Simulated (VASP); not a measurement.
# KMgBr3 (P4/mmm) in VASP: single point with PBE

Aim: the single point of KMgBr3 with PBE.

Everything below comes from runs of VASP 6.6.1. Logs are shortened: lines on timing, memory, paths and dates and some standing lists are left out, and cuts for length are marked.

**1. The cell of the first run**

It takes space group P4/mmm (No. 123, tetragonal). Conventional cell: a = 5.354 Å, b = 5.354 Å, c = 5.381 Å, α = 90.00°, β = 90.00°, γ = 90.00°. Around K (site symmetry 4/mmm) lie 12 Br at 3.79 to 3.80 Å. Around Mg (site symmetry 4/mmm) lie 6 Br at 2.68 to 2.69 Å. Around Br (site symmetry 4/mmm) lie 2 Mg at 2.69 Å. Br (site symmetry mmm) has 2 Mg at 2.68 Å as nearest neighbours.

The cell was built by a generator and needn't be a form met in nature.

**2. Single point, PBE (strain zz of +0.005)**

INCAR

```
PREC = Accurate
ENCUT = 520
EDIFF = 1E-6
ISMEAR = 0
SIGMA = 0.01
LREAL = F
LASPH = T
NELM = 80
ALGO = Normal
ISIF = 2
LWAVE = F
LCHARG = F
GGA = PE
NBANDS = 24
```

KPOINTS

```
regular mesh
0
Gamma
  4 4 4
```

POSCAR

```
KMgBr3
1.0
    5.3542549150      0.0000000000      0.0000000000
    0.0000000000      5.3542549150      0.0000000000
    0.0000000000      0.0000000000      5.3810261896
K Mg Br
1 1 3
Direct
    0.0000000000      0.0000000000      0.0000000000
    0.5000000000      0.5000000000      0.5000000000
    0.5000000000      0.5000000000      0.0000000000
    0.5000000000      0.0000000000      0.5000000000
    0.0000000000      0.5000000000      0.5000000000
```

Potentials or basis: VASP PAW PBE potentials, release 64 (K_sv, Mg, Br).

The run is started by

```
$ cat potpaw_PBE.64/K_sv/POTCAR potpaw_PBE.64/Mg/POTCAR potpaw_PBE.64/Br/POTCAR > POTCAR
$ mpirun -np 1 vasp_std > vasp.out
```

OUTCAR:

```text
PREC = Accurate
   ENCUT = 520
   EDIFF = 1E-6
   ISMEAR = 0
   LREAL = F
   LASPH = T
   NELM = 80
   ISIF = 2
   GGA = PE

 ion  position               nearest neighbor table
   1  0.000  0.000  0.000-
   2  0.500  0.500  0.500-   4 2.68   5 2.68   4 2.68   5 2.68   3 2.69   3 2.69
   3  0.500  0.500  0.000-   2 2.69   2 2.69
   4  0.500  0.000  0.500-   2 2.68   2 2.68
   5  0.000  0.500  0.500-   2 2.68   2 2.68

  LATTYP: Found a simple tetragonal cell.
 ALAT       =     5.3542549150
 C/A-ratio  =     1.0050000000

  Lattice vectors:

 A1 = (   5.3542549150,   0.0000000000,   0.0000000000)
 A2 = (   0.0000000000,   5.3542549150,   0.0000000000)
 A3 = (   0.0000000000,   0.0000000000,   5.3810261896)

Analysis of symmetry for initial positions (statically):
=====================================================================
 Subroutine PRICEL returns:
 Original cell was already a primitive cell.

 Routine SETGRP: Setting up the symmetry group for a
 simple tetragonal supercell.

 Subroutine GETGRP returns: Found 16 space group operations
 (whereof 16 operations were pure point group operations)
 out of a pool of 16 trial point group operations.

The static configuration has the point symmetry D_4h.

Analysis of symmetry for dynamics (positions and initial velocities):
=====================================================================
 Subroutine PRICEL returns:
 Original cell was already a primitive cell.

 Routine SETGRP: Setting up the symmetry group for a
 simple tetragonal supercell.

 Subroutine GETGRP returns: Found 16 space group operations
 (whereof 16 operations were pure point group operations)
 out of a pool of 16 trial point group operations.

The dynamic configuration has the point symmetry D_4h.

 Subroutine INISYM returns: Found 16 space group operations
 (whereof 16 operations are pure point group operations),
 and found     1 'primitive' translations

----------------------------------------------------------------------------------------

                                     Primitive cell

  volume of cell :     154.2635

[... 84 lines left out ...]
   LASPH  =      T    aspherical Exc in radial PAW
   ENCUT  =  520.0 eV  38.22 Ry    6.18 a.u.   9.96  9.96 10.01*2*pi/ulx,y,z
   NELM   =     80;   NELMIN=  2; NELMDL= -5     # of ELM steps
   EDIFF  = 0.1E-05   stopping-criterion for ELM
   LREAL  =      F    real-space projection
   EDIFFG = 0.1E-04   stopping-criterion for IOM
   NSW    =      0    number of steps for IOM
   IBRION =     -1    ionic relax: 0-MD 1-quasi-New 2-CG
   NFREE  =      0    steps in history (QN), initial steepest desc. (CG)
   ISIF   =      2    stress and relaxation
   ISYM   =      2    0-nonsym 1-usesym 2-fastsym
   POTIM  = 0.5000    time-step for ionic-motion
   TEBEG  =    0.0;   TEEND  =   0.0 temperature during run
   PSTRESS=    0.0 pullay stress
   NELECT =      32.0000    total number of electrons
   NUPDOWN=      -1.0000    fix difference up-down
   EMIN   =  10.00;   EMAX   =-10.00  energy-range for DOS
   EFERMI =   0.00;   METHOD = LEGACY
   ISMEAR =     0;   SIGMA  =   0.01  broadening in eV -4-tet -1-fermi 0-gaus
   EFERMI_NEDOS =   21; number of points for ismear=-14 and -15
   IALGO  =     38    algorithm
   IMIX   =      4    mixing-type and parameters
     AMIX     =   0.40;   BMIX     =  1.00
     AMIX_MAG =   1.60;   BMIX_MAG =  1.00
  volume/ion in A,a.u.               =      30.85       208.20
  Fermi-wavevector in a.u.,A,eV,Ry     =   0.969104  1.831341 12.778085  0.939163
  Thomas-Fermi vector in A             =   2.099129
   LORBIT       =      0    0 simple, 1 ext, 2 COOP (PROOUT), +10 PAW based schemes
   GGA     = PE    functional components
   LHFCALC =     F    Hartree Fock is set to
   AEXX    =    0.0000 exact exchange contribution
   IVDW    =     0    specifies the selected vdW correction
   LEPSILON=     F    determine dielectric tensor
   LRPA    =     F    only Hartree local field effects (RPA)
 non-spin polarized calculation
 Gauss-broadening in eV      SIGMA  =   0.01
  energy-cutoff  :      520.00
  volume of cell :      154.26
 maximum number of plane-waves:      4224
 NGX is ok and might be reduce to    40
   NGX = 19   NGY = 19   NGZ = 21

 number of electron      31.9999988 magnetization

 Free energy of the ion-electron system (eV)
  ---------------------------------------------------
  ext. energy  EPLUGINS =         0.00000000
  ---------------------------------------------------
  free energy    TOTEN  =       -15.26485211 eV

  energy without entropy =      -15.26485211  energy(sigma->0) =      -15.26485211

 E-fermi :  -0.1803     XC(G=0):  -7.8877

 val. band max:       -0.2407672116   @ k =   0.5000   0.5000   0.5000
 cond. band min:       2.3883715152   @ k =   0.0000   0.0000   0.0000
 fundamental gap:      2.6291387268
 Fermi energy:        -0.1802928282

 k-point     1 :       0.0000    0.0000    0.0000
  band No.  band energies     occupation
      1     -29.0799      2.00000
      2     -13.9325      2.00000
      3     -13.2380      2.00000
      4     -13.2305      2.00000
      5     -12.5453      2.00000
      6     -12.5448      2.00000
[... 475 lines left out ...]
     23       7.9577      0.00000
     24       8.6439      0.00000

------------------------ aborting loop because EDIFF is reached ----------------------------------------

  FORCE on cell =-STRESS in cart. coord.  units (eV):
  Direction    XX          YY          ZZ          XY          YZ          ZX
  --------------------------------------------------------------------------------------
  -------------------------------------------------------------------------------------
  Total       -0.0366974     -0.0366974     -0.1762710      0.0000000      0.0000000      0.0000000
  in kB       -0.3811387     -0.3811387     -1.8307465      0.0000000      0.0000000      0.0000000
  external PRESSURE =      -0.8643413 kB  Pullay stress =       0.0000000 kB

 VOLUME and BASIS-vectors are now :
 -----------------------------------------------------------------------------
  energy-cutoff  :      520.00
  volume of cell :      154.26
      direct lattice vectors                 reciprocal lattice vectors
     5.354254915  0.000000000  0.000000000     0.186767350  0.000000000  0.000000000
     0.000000000  5.354254915  0.000000000     0.000000000  0.186767350  0.000000000
     0.000000000  0.000000000  5.381026190     0.000000000  0.000000000  0.185838159

 POSITION                                       TOTAL-FORCE (eV/Angst)
 -----------------------------------------------------------------------------------
      0.00000      0.00000      0.00000         0.000000      0.000000      0.000000
      2.67713      2.67713      2.69051         0.000000      0.000000      0.000000
      2.67713      2.67713      0.00000         0.000000      0.000000      0.000000
      2.67713      0.00000      2.69051         0.000000      0.000000      0.000000
      0.00000      2.67713      2.69051         0.000000      0.000000      0.000000
 -----------------------------------------------------------------------------------
    total drift:                                0.000000     -0.000000     -0.000000

  FREE ENERGIE OF THE ION-ELECTRON SYSTEM (eV)
  ---------------------------------------------------
  free  energy   TOTEN  =       -15.2648521103 eV

  energy  without entropy=      -15.2648521103  energy(sigma->0) =      -15.26485211
```

OSZICAR:

```text
N       E                     dE             d eps       ncg     rms          rms(c)
DAV:   1     0.202093198270E+03    0.20209E+03   -0.13261E+04   864   0.114E+03
DAV:   2    -0.109116968375E+00   -0.20220E+03   -0.19331E+03  1208   0.234E+02
DAV:   3    -0.152945117097E+02   -0.15185E+02   -0.15123E+02  1120   0.614E+01
DAV:   4    -0.157765804832E+02   -0.48207E+00   -0.48155E+00  1464   0.974E+00
DAV:   5    -0.157807675645E+02   -0.41871E-02   -0.41869E-02  1192   0.868E-01    0.377E+00
DAV:   6    -0.153473128457E+02    0.43345E+00   -0.61024E-01  1064   0.288E+00    0.236E+00
DAV:   7    -0.152634762492E+02    0.83837E-01   -0.32953E-01  1096   0.227E+00    0.107E+00
DAV:   8    -0.152646424030E+02   -0.11662E-02   -0.25394E-02  1224   0.838E-01    0.151E-01
DAV:   9    -0.152647079466E+02   -0.65544E-04   -0.57948E-04  1184   0.129E-01    0.770E-02
DAV:  10    -0.152648519357E+02   -0.14399E-03   -0.31663E-04  1088   0.111E-01    0.134E-02
DAV:  11    -0.152648524402E+02   -0.50452E-06   -0.10746E-05  1280   0.168E-02    0.517E-03
DAV:  12    -0.152648521103E+02    0.32991E-06   -0.13383E-06   856   0.754E-03
   1 F= -.15264852E+02 E0= -.15264852E+02  d E =-.115464E-19
```

stdout:

```text
POSCAR found type information on POSCAR K MgBr
 POSCAR found :  3 types and       5 ions
 scaLAPACK will be used
 LDA part: xc-table for (Slater+PW92), standard interpolation
 POSCAR, INCAR and KPOINTS ok, starting setup
 FFT: planning ... GRIDC
 FFT: planning ... GRID_SOFT
 FFT: planning ... GRID
 WAVECAR not read
 entering main loop
```

Wall time 93 s (1 thread of AMD EPYC 7R13 (Zen 3), shared host); peak memory 0.24 GiB.

What came out:

| Property | Result |
| --- | --- |
| Free energy | -15.2649 eV |
| Pressure | -0.1 GPa |
| Band gap on the k mesh | 2.63 eV, indirect (least direct gap 3.10 eV) |

A k mesh can miss the band edges.
